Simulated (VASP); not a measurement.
Method: LDA (Ceperley-Alder, Perdew-Zunger), VASP's LDA PAW potentials (set 64) (plane waves; VASP).

The input files of a VASP run:

INCAR:
```
! general
SYSTEM  = HfS2
PREC    = Accurate
ENCUT   = 500   ! plane-wave cut-off (eV)
LREAL   = .False.
LASPH   = .True.

! electronic loop
EDIFF   = 1E-6   ! SCF stop (eV)
NELM    = 100   ! most electronic steps
ALGO    = Normal   ! blocked Davidson
LMAXMIX = 6

! smearing
ISMEAR  = 1   ! Methfessel-Paxton
SIGMA   = 0.1   ! width (eV)

! ions
IBRION  = 2
NSW     = 40   ! most ionic steps
ISIF    = 3
EDIFFG  = -0.02   ! ionic stop
PSTRESS = 450

! output
LWAVE   = .False.
LCHARG  = .False.
```

**KPOINTS**
```
kpoints
0
gamma
 11 11 6
```

POSCAR:
```
HfS2
1
    1.5575448067    -2.6977428835     0.0000000000
    1.5575448067     2.6977428835    -0.0000000000
    0.0000000000     0.0000000000     4.9967537738
Hf S
1 2
Direct
  0.0000000000   0.0000000000   0.0000000000
  0.3333330000   0.6666670000   0.3121613895
  0.6666670000   0.3333330000   0.6878386105
```

POTCAR, in this order: Hf_pv S (LDA.64 set). Program: vasp_std.

What will the output report for the number of irreducible k-points (NKPTS), largest plane-wave count, number of space-group operations, FFT grid (NGX, NGY, NGZ)?

- number of irreducible k-points (NKPTS) = 84
- largest plane-wave count = 1092
- number of space-group operations = 12
- FFT grid (NGX, NGY, NGZ) = 24 × 24 × 36

The compound is HfS2 in the 1T layered structure. It was relaxed first under an external pressure of 45 GPa.
